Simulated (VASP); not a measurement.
# Zr3Sn (P1) in VASP: single point with r2SCAN

Aim: the single point of Zr3Sn with r2SCAN.

Program: VASP 6.6.1. These are calculated values, not measurements. Logs are shortened: lines on timing, memory, paths and dates and some standing lists are left out, and cuts for length are marked.

**1. The cell of the first run**

The typed cell holds 8 atoms: a = 5.502 Å, b = 5.673 Å, c = 5.411 Å, α = 92.65°, β = 91.05°, γ = 87.27°.

**2. Single point, r2SCAN**

POSCAR reads:

```
Zr3Sn
1.0
    5.5002138300      0.1326762600     -0.0485892300
    0.1326762600      5.6700122200     -0.1276206800
   -0.0485892300     -0.1276206800      5.4088342800
Sn Zr
2 6
Direct
    0.0018360000      0.0038500000      0.9960590000
    0.4949600000      0.4835650000      0.5189670000
    0.2502070000      0.9979630000      0.5073750000
    0.4875980000      0.7381800000      0.9800790000
    0.7398420000      0.0076340000      0.5026360000
    0.5006140000      0.2568820000      0.0043750000
    0.0118740000      0.5044280000      0.7463990000
    0.9736360000      0.4819040000      0.2374800000
```

INCAR.step1 reads:

```
PREC = Accurate
ENCUT = 520
ISMEAR = -1
SIGMA = 0.1
LREAL = F
LASPH = T
NELM = 100
NBANDS = 60
GGA = PE
ALGO = Normal
EDIFF = 1E-4
LWAVE = T
LCHARG = F
```

INCAR.step2 reads:

```
PREC = Accurate
ENCUT = 520
EDIFF = 1E-7
ISMEAR = -1
SIGMA = 0.1
LREAL = F
LASPH = T
NELM = 100
ALGO = Normal
ISIF = 2
LWAVE = F
LCHARG = F
METAGGA = R2SCAN
LMIXTAU = T
NBANDS = 60
ISTART = 1
```

KPOINTS reads:

```
Automatic mesh
0
Gamma
  4 3 4
```

Potentials or basis: VASP PAW PBE potentials, release 64 (Sn_d, Zr_sv).

Run with:

```sh
> cat potpaw_PBE.64/Sn_d/POTCAR potpaw_PBE.64/Zr_sv/POTCAR > POTCAR
> cp INCAR.step1 INCAR
> mpirun -np 1 vasp_std > vasp.out
> cp INCAR.step2 INCAR
> mpirun -np 1 vasp_std > vasp.out
```

OUTCAR:

```text
PREC = Accurate
   ENCUT = 520
   EDIFF = 1E-7
   ISMEAR = -1
   LREAL = F
   LASPH = T
   NELM = 100
   ISIF = 2
   METAGGA = R2SCAN
   ISTART = 1

 ion  position               nearest neighbor table
   1  0.002  0.004  0.996-   8 2.95   3 3.00   4 3.01   5 3.01   6 3.05   3 3.06   7 3.08   5 3.12
                             6 3.16   7 3.20   4 3.27   8 3.30
   2  0.495  0.484  0.519-   4 2.82   7 2.94   5 2.96   6 2.98   6 3.01   8 3.07   7 3.08   3 3.12
                             3 3.16   8 3.22   4 3.31   5 3.33
   3  0.250  0.998  0.507-   5 2.70   5 2.81   1 3.00   1 3.06   2 3.12   2 3.16   4 3.23   6 3.31
                             7 3.32   4 3.40   8 3.45   7 3.46   6 3.49   8 3.60
   4  0.488  0.738  0.980-   6 2.74   2 2.82   6 2.94   1 3.01   7 3.20   3 3.23   1 3.27   8 3.30
                             2 3.31   7 3.36   3 3.40   5 3.41   5 3.45   8 3.57
   5  0.740  0.008  0.503-   3 2.70   3 2.81   2 2.96   1 3.01   1 3.12   6 3.27   6 3.32   2 3.33
                             4 3.41   8 3.42   7 3.45   8 3.45   4 3.45   7 3.46
   6  0.501  0.257  0.004-   4 2.74   4 2.94   2 2.98   2 3.01   1 3.05   1 3.16   8 3.17   5 3.27
                             7 3.29   3 3.31   5 3.32   8 3.36   3 3.49   7 3.54
   7  0.012  0.504  0.746-   8 2.68   8 2.76   2 2.94   1 3.08   2 3.08   4 3.20   1 3.20   6 3.29
                             3 3.32   4 3.36   5 3.45   3 3.46   5 3.46   6 3.54
   8  0.974  0.482  0.237-   7 2.68   7 2.76   1 2.95   2 3.07   6 3.17   2 3.22   4 3.30   1 3.30
                             6 3.36   5 3.42   3 3.45   5 3.45   4 3.57   3 3.60

  LATTYP: Found a triclinic cell.
 ALAT       =     5.5020283604
 B/A-ratio  =     1.3895640969
 C/A-ratio  =     1.0310742863
 COS(alpha) =     0.0015652380
 COS(beta)  =     0.0476796363
 COS(gamma) =     0.7066466887

  Lattice vectors:

 A1 = (  -5.5002138300,  -0.1326762600,   0.0485892300)
 A2 = (  -5.4516246000,  -0.0050555800,  -5.3602450500)
 A3 = (  -0.1326762600,  -5.6700122200,   0.1276206800)

Analysis of symmetry for initial positions (statically):
=====================================================================
 Subroutine PRICEL returns:
 Original cell was already a primitive cell.

 Routine SETGRP: Setting up the symmetry group for a
 triclinic supercell.

 Subroutine GETGRP returns: Found  1 space group operations
 (whereof  1 operations were pure point group operations)
 out of a pool of  2 trial point group operations.

The static configuration has the point symmetry C_1 .

Analysis of symmetry for dynamics (positions and initial velocities):
=====================================================================
 Subroutine PRICEL returns:
 Original cell was already a primitive cell.

 Routine SETGRP: Setting up the symmetry group for a
 triclinic supercell.

 Subroutine GETGRP returns: Found  1 space group operations
 (whereof  1 operations were pure point group operations)
 out of a pool of  2 trial point group operations.

The dynamic configuration has the point symmetry C_1 .

 Subroutine INISYM returns: Found  1 space group operations
 (whereof  1 operations are pure point group operations),
 and found     1 'primitive' translations

----------------------------------------------------------------------------------------

                                     Primitive cell

  volume of cell :     168.4849

  direct lattice vectors                    reciprocal lattice vectors
     5.500213830  0.132676260 -0.048589230     0.181926525 -0.004222473  0.001534674
     0.132676260  5.670012220 -0.127620680    -0.004222473  0.176558179  0.004127933
    -0.048589230 -0.127620680  5.408834280     0.001534674  0.004127933  0.184993906

  length of vectors
     5.502028360  5.672999965  5.410557847     0.181981991  0.176656898  0.185046319

  position of ions in fractional coordinates (direct lattice)
     0.001836000  0.003850000  0.996059000
     0.494960000  0.483565000  0.518967000
     0.250207000  0.997963000  0.507375000
     0.487598000  0.738180000  0.980079000
     0.739842000  0.007634000  0.502636000
     0.500614000  0.256882000  0.004375000
     0.011874000  0.504428000  0.746399000
     0.973636000  0.481904000  0.237480000

  ion indices of the primitive-cell ions
   primitive index   ion index
                 1           1
                 2           2
                 3           3
                 4           4
                 5           5
                 6           6
                 7           7
                 8           8

----------------------------------------------------------------------------------------

 KPOINTS: Automatic mesh

Automatic generation of k-mesh.
 Grid dimensions read from file:
 generate k-points for:    4    3    4

 Generating k-lattice:

  Cartesian coordinates                     Fractional coordinates (reciprocal lattice)
     0.045481631 -0.001055618  0.000383668     0.250000000 -0.000000000  0.000000000
    -0.001407491  0.058852726  0.001375978     0.000000000  0.333333333  0.000000000
     0.000383668  0.001031983  0.046248476     0.000000000  0.000000000  0.250000000

  Length of vectors
     0.045495498  0.058885633  0.046261580

  Shift w.r.t. Gamma in fractional coordinates (k-lattice)
     0.000000000  0.000000000  0.000000000

 Subroutine IBZKPT returns following result:
 ===========================================

 Found     26 irreducible k-points:

 Following reciprocal coordinates:
            Coordinates               Weight
  0.000000  0.000000  0.000000      1.000000
  0.250000 -0.000000  0.000000      2.000000
  0.500000 -0.000000  0.000000      1.000000
 -0.000000  0.333333  0.000000      2.000000
  0.250000  0.333333 -0.000000      2.000000
  0.500000  0.333333  0.000000      2.000000
[... 16 lines left out ...]
 -0.000000  0.333333  0.500000      2.000000
  0.250000  0.333333  0.500000      2.000000
 [... further k-points ...]
   k-points           NKPTS =     26   k-points in BZ     NKDIM =     26   number of bands    NBANDS=     60
   number of dos      NEDOS =    301   number of ions     NIONS =      8
   total plane-waves  NPLWV =  70560
   dimension x,y,z NGX =    42 NGY =   42 NGZ =   40
   dimension x,y,z NGXF=    84 NGYF=   84 NGZF=   80
   ions per type =               2   6
   NGX,Y,Z   is equivalent  to a cutoff of  12.69, 12.31, 12.29 a.u.
   NGXF,Y,Z  is equivalent  to a cutoff of  25.38, 24.62, 24.58 a.u.
 SYSTEM =  unknown system
   PREC   = accura    normal or accurate (medium, high low for compatibility)
   ISTART =      1    job   : 0-new  1-cont  2-samecut
   ICHARG =      0    charge: 1-file 2-atom 10-const
   ISPIN  =      1    spin polarized calculation?
   LNONCOLLINEAR =      F non collinear calculations
   LSORBIT =      F    spin-orbit coupling
   LASPH  =      T    aspherical Exc in radial PAW
   ENCUT  =  520.0 eV  38.22 Ry    6.18 a.u.  10.23 10.55 10.06*2*pi/ulx,y,z
   NELM   =    100;   NELMIN=  2; NELMDL=  0     # of ELM steps
   EDIFF  = 0.1E-06   stopping-criterion for ELM
   LREAL  =      F    real-space projection
   EDIFFG = 0.1E-05   stopping-criterion for IOM
   NSW    =      0    number of steps for IOM
   IBRION =     -1    ionic relax: 0-MD 1-quasi-New 2-CG
   NFREE  =      0    steps in history (QN), initial steepest desc. (CG)
   ISIF   =      2    stress and relaxation
   ISYM   =      2    0-nonsym 1-usesym 2-fastsym
   POTIM  = 0.5000    time-step for ionic-motion
   TEBEG  =    0.0;   TEEND  =   0.0 temperature during run
   PSTRESS=    0.0 pullay stress
   NELECT =     100.0000    total number of electrons
   NUPDOWN=      -1.0000    fix difference up-down
   EMIN   =  10.00;   EMAX   =-10.00  energy-range for DOS
   EFERMI =   0.00;   METHOD = LEGACY
   ISMEAR =    -1;   SIGMA  =   0.10  broadening in eV -4-tet -1-fermi 0-gaus
   EFERMI_NEDOS =   21; number of points for ismear=-14 and -15
   IALGO  =     38    algorithm
   IMIX   =      4    mixing-type and parameters
     AMIX     =   0.40;   BMIX     =  1.00
     AMIX_MAG =   1.60;   BMIX_MAG =  1.00
  volume/ion in A,a.u.               =      21.06       142.12
  Fermi-wavevector in a.u.,A,eV,Ry     =   1.375798  2.599880 25.753363  1.892819
  Thomas-Fermi vector in A             =   2.501101
   LORBIT       =      0    0 simple, 1 ext, 2 COOP (PROOUT), +10 PAW based schemes
   METAGGA = R2SCAN    functional components
   LHFCALC =     F    Hartree Fock is set to
   AEXX    =    0.0000 exact exchange contribution
   IVDW    =     0    specifies the selected vdW correction
   LEPSILON=     F    determine dielectric tensor
   LRPA    =     F    only Hartree local field effects (RPA)
 non-spin polarized calculation
  energy-cutoff  :      520.00
  volume of cell :      168.48
 maximum number of plane-waves:      4572
 NGX is ok and might be reduce to    42
   NGX = 21   NGY = 21   NGZ = 21

 number of electron      99.9999994 magnetization

 Free energy of the ion-electron system (eV)
  ---------------------------------------------------
  ext. energy  EPLUGINS =         0.00000000
  ---------------------------------------------------
  free energy    TOTEN  =      -188.47629338 eV

  energy without entropy =     -188.17188829  energy(sigma->0) =     -188.32409083

 E-fermi :  10.2771     XC(G=0): -12.5170

 val. band max:       10.2663962620   @ k =   0.2500   0.0000   0.5000
 cond. band min:      10.2826247715   @ k =   0.2500  -0.0000   0.0000
 fundamental gap:      0.0162285095
 Fermi energy:        10.2771281169

 k-point     1 :       0.0000    0.0000    0.0000
  band No.  band energies     occupation
      1     -39.9582      2.00000
      2     -39.8830      2.00000
      3     -39.8635      2.00000
      4     -39.6648      2.00000
      5     -39.6240      2.00000
      6     -39.5734      2.00000
[... 52 lines left out ...]
     59      14.2345      0.00000
     60      14.3461      0.00000

 k-point     2 :       0.2500   -0.0000    0.0000
  band No.  band energies     occupation
      1     -39.9397      2.00000
      2     -39.8802      2.00000
      3     -39.8479      2.00000
      4     -39.6700      2.00000
      5     -39.6578      2.00000
      6     -39.5734      2.00000
[... 1383 lines left out ...]
      4     -39.7012      2.00000
      5     -39.6835      2.00000
      6     -39.6639      2.00000
[... 52 lines left out ...]
     59      13.1197      0.00000
     60      13.3580      0.00000

 [... further k-points ...]

------------------------ aborting loop because EDIFF is reached ----------------------------------------

  FORCE on cell =-STRESS in cart. coord.  units (eV):
  Direction    XX          YY          ZZ          XY          YZ          ZX
  --------------------------------------------------------------------------------------
  -------------------------------------------------------------------------------------
  Total        8.7116758      5.8740120     13.0218552     -2.7692614      3.3315708      0.1626917
  in kB       82.8421469     55.8578824    123.8290388    -26.3338040     31.6809856      1.5470877
  external PRESSURE =      87.5096894 kB  Pullay stress =       0.0000000 kB

 VOLUME and BASIS-vectors are now :
 -----------------------------------------------------------------------------
  energy-cutoff  :      520.00
  volume of cell :      168.48
      direct lattice vectors                 reciprocal lattice vectors
     5.500213830  0.132676260 -0.048589230     0.181926525 -0.004222473  0.001534674
     0.132676260  5.670012220 -0.127620680    -0.004222473  0.176558179  0.004127933
    -0.048589230 -0.127620680  5.408834280     0.001534674  0.004127933  0.184993906

 POSITION                                       TOTAL-FORCE (eV/Angst)
 -----------------------------------------------------------------------------------
     -0.03779     -0.10504      5.38694        -0.306325     -0.409404      0.248270
      2.76133      2.74126      2.72124         0.024503      0.497215     -1.445663
      1.48395      5.62691      2.60479        -0.257125     -0.146901     -0.485204
      2.73221      4.12510      5.18319         0.573795      1.205168      1.275174
      4.04588      0.07730      2.68175         0.504841     -0.750481     -0.258135
      2.78735      1.52239     -0.03344        -0.425923     -0.984339      0.034746
      0.09597      2.76643      3.97220        -0.798829     -0.258629     -0.009106
      5.40760      2.83127      1.17568         0.685064      0.847370      0.639917
 -----------------------------------------------------------------------------------
    total drift:                               -0.000268     -0.000066     -0.000246

  FREE ENERGIE OF THE ION-ELECTRON SYSTEM (eV)
  ---------------------------------------------------
  free  energy   TOTEN  =      -188.4762933787 eV

  energy  without entropy=     -188.1718882895  energy(sigma->0) =     -188.32409083
```

It took 17 min on 1 thread of Intel Xeon Platinum 8259CL at 2.50GHz (Skylake/Cascade Lake), shared host; peak memory 0.39 GiB.

Results:

```
Free energy            : -188.4763 eV
Pressure               : 8.8 GPa
Largest force          : 1.846 eV/Å
Band gap on the k mesh : zero (bands 50 and 51 overlap by 0.66 eV)
```

Forces on the atoms (eV/Å):
```
Sn  -0.306 -0.409  0.248
Sn   0.025  0.497 -1.446
Zr  -0.257 -0.147 -0.485
Zr   0.574  1.205  1.275
Zr   0.505 -0.750 -0.258
Zr  -0.426 -0.984  0.035
Zr  -0.799 -0.259 -0.009
Zr   0.685  0.847  0.640
```

Stress tensor (GPa, compression positive):
```
 8.28 -2.63  0.15
-2.63  5.59  3.17
 0.15  3.17 12.38
```

Caveat: the k points lie up to 0.37 Å⁻¹ apart, too coarse for converged energies and pressures of a metal; the PAW data sets were made with another functional, which shifts forces and pressure a little; spin-orbit coupling is left out, which moves the levels of the heavy elements.
